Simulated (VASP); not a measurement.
**From VASP inputs to the unnamed code: RbSrCl₃ (strained cubic perovskite)**

INCAR

```
LWAVE = .FALSE.
ISIF = 2
ALGO = Normal
EDIFF = 1E-7
ISMEAR = 0
LREAL = .FALSE.
LCHARG = .FALSE.
NELM = 120
PREC = Accurate
NBANDS = 28
LASPH = .TRUE.
IBRION = -1
SIGMA = 0.01
METAGGA = R2SCAN
ENCUT = 520
NSW = 0
```

KPOINTS

```
KPOINTS created by Atomic Simulation Environment
0
Gamma
4 4 4
0 0 0
```

KPOINTS_OPT

```
special points
4
Reciprocal
0.0000000000 0.0000000000 0.0000000000 1
0.0000000000 0.5000000000 0.0000000000 1
0.5000000000 0.5000000000 0.0000000000 1
0.5000000000 0.5000000000 0.5000000000 1
```

POSCAR

```
Rb Sr Cl
 1.0000000000000000
     5.8716405318999998    0.0000000000000000    0.0000000000000000
     0.0000000000000000    5.8716405318999998    0.0000000000000000
     0.0000000000000000    0.0000000000000000    5.8716405318999998
 Rb  Sr  Cl
   1   1   3
Cartesian
  0.0000000000000000  0.0000000000000000  0.0000000000000000
  2.9358202659499995  2.9358202659499995  2.9358202659499995
  2.9358202659499995  2.9358202659499995  0.0000000000000000
  2.9358202659499995  0.0000000000000000  2.9358202659499995
  0.0000000000000000  2.9358202659499995  2.9358202659499995
```

VASP ran with the recommended PBE PAW datasets (40 valence electrons in the cell).

Q: Write an unnamed-code input for this cell and level of theory.

A: 

```yaml
crystal:
  lattice:
    - [5.8716405319, 0.0, 0.0]
    - [0.0, 5.8716405319, 0.0]
    - [0.0, 0.0, 5.8716405319]
  atoms:
    - { symbol: Rb, position: [0.0, 0.0, 0.0] }
    - { symbol: Sr, position: [0.5, 0.5, 0.5] }
    - { symbol: Cl, position: [0.5, 0.5, 0.0] }
    - { symbol: Cl, position: [0.5, 0.0, 0.5] }
    - { symbol: Cl, position: [0.0, 0.5, 0.5] }
kpoints:
  mp_grid: { grid: [4, 4, 4] }
  band_path:
    path: [[0.0, 0.0, 0.0], [0.0, 0.5, 0.0], [0.5, 0.5, 0.0], [0.5, 0.5, 0.5]]
    npoints: 1
hamiltonian:
  xc: r2scan
scf:
  occupations: { method: fixed }
  n_extra_bands: 5
output:
  forces: true
  stress: true
  eigenvalues: true
  write_density: true
  write_potential: true
  elf: true
  volumetric_format: npy
```

Other inputs would serve too.

```csv
,VASP,unnamed code
gap between bands v and c,5.12 eV,5.12 eV
least direct gap,5.34 eV,5.35 eV
pressure,-2.0 GPa,-2.0 GPa
```

The two codes use different PAW datasets and cutoffs. VASP's cell holds 40 valence electrons and the unnamed code's 40. The unnamed code's stress includes a Pulay correction; VASP's doesn't.

The r2SCAN single point behind this (5 atoms in its input) needed 3.1 min of wall time on one MPI rank of Intel Xeon Platinum 8488C. Launch command: `mpirun -np 1 vasp_std`. The host was shared with other jobs.
